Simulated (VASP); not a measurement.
Given:

```xyz
2
Lattice="2.7116 0.0000 0.0000 0.0000 2.7116 0.0000 0.0000 0.0000 2.7116" Properties=species:S:1:pos:R:3 pbc="T T T"
Cr     0.0000     0.0000     0.0000
Cr     1.3558     1.3558     1.3558
```

Calculation: LDA (Ceperley-Alder, Perdew-Zunger), VASP's LDA PAW potentials (set 64) (plane waves; VASP 6.6.1). Settings: 500 eV cut-off, 13×13×13 Γ-centred mesh, first-order Methfessel-Paxton smearing of 0.10 eV, potentials Cr_pv.

Energy and stress use the plane-wave basis of the starting cell.

Task: The ions, cell shape and volume at an external pressure of 45.0 GPa are relaxed. Which structure does the run end with?

Result: 
```xyz
2
Lattice="2.6819 0.0000 0.0000 0.0000 2.6819 0.0000 0.0000 0.0000 2.6819" Properties=species:S:1:pos:R:3 pbc="T T T"
Cr     0.0000     0.0000     0.0000
Cr     1.3409     1.3409     1.3409
```
Space group Im-3m (229), at a tolerance of 0.03 Å.

Task: How do energy and volume change from the first to the last step?

Result: The energy (σ→0) changes by +75.4 meV/atom and the volume by -3.3 %, in 4 ionic steps.

The crystal is bcc Cr in its two-atom cubic cell, treated as non-magnetic. This run relaxes it under an external pressure of 45 GPa. Symmetry was kept, so distortions that lower it aren't found. The run is not spin-polarised, so no magnetic state was tried.
